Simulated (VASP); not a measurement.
Level of theory: PBE GGA with D3 dispersion (Becke-Johnson damping), VASP's PBE PAW potentials (set 64) (plane waves; VASP).

The input files of a VASP run:

File POSCAR:
```
PtTe2 monolayer
1
    3.8958283021     0.0000000000     0.0000000000
   -1.9479141511     3.3738859177     0.0000000000
    0.0000000000     0.0000000000    19.1682491237
Te Pt
2 1
Direct
  0.6666670000   0.3333330000   0.4266451287
  0.3333330000   0.6666670000   0.5733548713
  0.0000000000   0.0000000000   0.5000000000
```

INCAR:
```
LCHARG=F
SIGMA=0.05
PREC=Accurate
EDIFFG=-0.02   # ionic stop
IBRION=2   # conjugate gradients
ENCUT=400   # plane-wave cut-off (eV)
LASPH=T   # aspherical one-centre terms
ALGO=Normal   # blocked Davidson
NSW=30
IVDW=12
ISIF=2
NELM=100   # most electronic steps
GGA=PE
LWAVE=F
LMAXMIX=6
SYSTEM=PtTe2 monolayer
LREAL=F   # projection in real space or not
EDIFF=1E-6   # SCF stop (eV)
ISMEAR=0
```

KPOINTS:
```
Automatic mesh
0
Gamma
18 18 1
0 0 0
```

POTCAR, in this order: Te Pt (PBE.64 set). Program: vasp_std.

What VASP printed:

File OUTCAR:
```
 ion  position               nearest neighbor table
   1  0.667  0.333  0.427-   3 2.65   3 2.65   3 2.65   2 3.60   2 3.60   2 3.60
   2  0.333  0.667  0.573-   3 2.65   3 2.65   3 2.65   1 3.60   1 3.60   1 3.60
   3  0.000  0.000  0.500-   1 2.65   2 2.65   2 2.65   1 2.65   1 2.65   2 2.65
  LATTYP: Found a hexagonal cell.
 ALAT       =     3.8958283021
 C/A-ratio  =     4.9201986426
 Subroutine PRICEL returns:
 Original cell was already a primitive cell.
 Subroutine GETGRP returns: Found 12 space group operations
The static configuration has the point symmetry D_3d.
The dynamic configuration has the point symmetry D_3d.
 Subroutine INISYM returns: Found 12 space group operations
 Subroutine IBZKPT returns following result:
 Found     37 irreducible k-points:

 Following reciprocal coordinates:
            Coordinates               Weight
  0.000000  0.000000  0.000000      1.000000
  0.055556  0.000000  0.000000      6.000000
  0.111111  0.000000  0.000000      6.000000
  0.166667  0.000000  0.000000      6.000000
  0.222222  0.000000  0.000000      6.000000
  0.277778  0.000000  0.000000      6.000000
  0.333333  0.000000  0.000000      6.000000
  0.388889  0.000000  0.000000      6.000000
  0.444444  0.000000  0.000000      6.000000
  0.500000  0.000000  0.000000      3.000000
  0.055556  0.055556  0.000000      6.000000
  0.111111  0.055556  0.000000     12.000000
  0.166667  0.055556  0.000000     12.000000
  0.222222  0.055556  0.000000     12.000000
  0.277778  0.055556  0.000000     12.000000
  0.333333  0.055556  0.000000     12.000000
  0.388889  0.055556  0.000000     12.000000
  0.444444  0.055556  0.000000     12.000000
  0.111111  0.111111  0.000000      6.000000
  0.166667  0.111111  0.000000     12.000000
  0.222222  0.111111  0.000000     12.000000
  0.277778  0.111111  0.000000     12.000000
...
```

File OSZICAR:
```
       N       E                     dE             d eps       ncg     rms          rms(c)
DAV:   1     0.144634021074E+03    0.14463E+03   -0.65138E+03  1110   0.879E+02
DAV:   2    -0.813074681588E+00   -0.14545E+03   -0.14079E+03  1743   0.168E+02
DAV:   3    -0.136594591131E+02   -0.12846E+02   -0.12752E+02  1432   0.611E+01
DAV:   4    -0.138936321330E+02   -0.23417E+00   -0.23402E+00  1661   0.936E+00
DAV:   5    -0.138969132824E+02   -0.32811E-02   -0.32811E-02  1785   0.105E+00    0.130E+01
DAV:   6    -0.135239366292E+02    0.37298E+00   -0.27249E+00  1194   0.160E+01    0.805E+00
DAV:   7    -0.134402400486E+02    0.83697E-01   -0.92174E-01  1334   0.959E+00    0.309E+00
DAV:   8    -0.133894646861E+02    0.50775E-01   -0.10226E-01  1474   0.345E+00    0.836E-01
DAV:   9    -0.133867136381E+02    0.27510E-02   -0.40868E-02  1495   0.176E+00    0.323E-01
DAV:  10    -0.133865980978E+02    0.11554E-03   -0.28055E-03  1523   0.463E-01    0.297E-01
DAV:  11    -0.133866135843E+02   -0.15486E-04   -0.13768E-04  1492   0.808E-02    0.100E-01
DAV:  12    -0.133865895916E+02    0.23993E-04   -0.98204E-05  1418   0.942E-02    0.481E-02
DAV:  13    -0.133866333015E+02   -0.43710E-04   -0.24986E-05  1187   0.282E-02    0.335E-02
DAV:  14    -0.133866483211E+02   -0.15020E-04   -0.64936E-06  1432   0.220E-02    0.247E-02
DAV:  15    -0.133866725053E+02   -0.24184E-04   -0.37664E-06  1054   0.102E-02    0.154E-02
DAV:  16    -0.133866913156E+02   -0.18810E-04   -0.60470E-06  1110   0.106E-02    0.892E-03
DAV:  17    -0.133866931547E+02   -0.18391E-05   -0.42259E-07  1206   0.493E-03    0.546E-03
DAV:  18    -0.133866964438E+02   -0.32891E-05   -0.42774E-07  1080   0.405E-03    0.123E-03
DAV:  19    -0.133866980521E+02   -0.16083E-05   -0.81033E-08  1164   0.135E-03    0.191E-03
DAV:  20    -0.133867000759E+02   -0.20238E-05   -0.97184E-08  1010   0.261E-03    0.377E-04
DAV:  21    -0.133867013397E+02   -0.12638E-05   -0.21054E-08   947   0.569E-04    0.385E-04
DAV:  22    -0.133867017251E+02   -0.38546E-06   -0.46948E-09  1045   0.434E-04
   1 F= -.14468715E+02 E0= -.14468715E+02  d E =-.144687E+02
       N       E                     dE             d eps       ncg     rms          rms(c)
DAV:   1    -0.134066451446E+02   -0.19944E-01   -0.56074E-01  1110   0.420E+00    0.585E-01
DAV:   2    -0.134081344522E+02   -0.14893E-02   -0.20457E-02  1376   0.800E-01    0.212E-01
DAV:   3    -0.134081152361E+02    0.19216E-04   -0.43420E-04  1620   0.170E-01    0.115E-01
DAV:   4    -0.134080992199E+02    0.16016E-04   -0.14433E-04  1432   0.121E-01    0.384E-02
DAV:   5    -0.134080841432E+02    0.15077E-04   -0.46342E-05  1453   0.714E-02    0.149E-02
DAV:   6    -0.134080832843E+02    0.85889E-06   -0.53957E-06  1544   0.147E-02
   2 F= -.14485724E+02 E0= -.14485724E+02  d E =-.170093E-01
       N       E                     dE             d eps       ncg     rms          rms(c)
DAV:   1    -0.134145294051E+02   -0.64453E-02   -0.36313E-01  1110   0.338E+00    0.458E-01
DAV:   2    -0.134155077145E+02   -0.97831E-03   -0.13354E-02  1397   0.643E-01    0.163E-01
DAV:   3    -0.134154922870E+02    0.15427E-04   -0.28053E-04  1541   0.137E-01    0.902E-02
DAV:   4    -0.134154786711E+02    0.13616E-04   -0.94449E-05  1481   0.986E-02    0.318E-02
DAV:   5    -0.134154679151E+02    0.10756E-04   -0.30579E-05  1397   0.580E-02    0.118E-02
DAV:   6    -0.134154678502E+02    0.64903E-07   -0.38398E-06  1446   0.123E-02
   3 F= -.14489529E+02 E0= -.14489529E+02  d E =-.208140E-01
```

OUTCAR:
```
------------------------ aborting loop because EDIFF is reached ----------------------------------------
 Edisp (eV)   -1.07406
  FORCE on cell =-STRESS in cart. coord.  units (eV):
  Direction    XX          YY          ZZ          XY          YZ          ZX
  --------------------------------------------------------------------------------------
  Total       1.35443     1.35443    -0.04215    -0.00000     0.00000     0.00000
  in kB       8.61300     8.61300    -0.26802    -0.00000     0.00000     0.00000
  external pressure =        5.65 kB  Pullay stress =        0.00 kB
  volume of cell :      251.95
      direct lattice vectors                 reciprocal lattice vectors
     3.895828302  0.000000000  0.000000000     0.256684823  0.148197068  0.000000000
    -1.947914151  3.373885918  0.000000000     0.000000000  0.296394136  0.000000000
     0.000000000  0.000000000 19.168249124     0.000000000  0.000000000  0.052169606
 POSITION                                       TOTAL-FORCE (eV/Angst)
 -----------------------------------------------------------------------------------
      1.94792      1.12463      8.13451        -0.000000     -0.000000      0.011119
     -0.00000      2.24926     11.03374         0.000000      0.000000     -0.011119
      0.00000      0.00000      9.58412         0.000000      0.000000      0.000000
 -----------------------------------------------------------------------------------
    total drift:                                0.000000      0.000000      0.000000
  FREE ENERGIE OF THE ION-ELECTRON SYSTEM (eV)
  ---------------------------------------------------
  free  energy   TOTEN  =       -14.4895291041 eV

  energy  without entropy=      -14.4895291041  energy(sigma->0) =      -14.48952910

 reached required accuracy - stopping structural energy minimisation
```
(Selected blocks of OUTCAR.)

CONTCAR:
```
PtTe2 monolayer
   1.00000000000000
     3.8958283021000000    0.0000000000000000    0.0000000000000000
    -1.9479141511000000    3.3738859177000000    0.0000000000000000
     0.0000000000000000    0.0000000000000000   19.1682491237000008
  Te              Pt
     2     1
Direct
     0.6666669999999968    0.3333330000000032    0.4243740404814259
     0.3333330000000032    0.6666669999999968    0.5756259595185741
     0.0000000000000000    0.0000000000000000    0.5000000000000000
```

The cell holds a wide vacuum, so values per volume refer to the whole cell.

The cell is a sheet with vacuum, built from a generated structure.
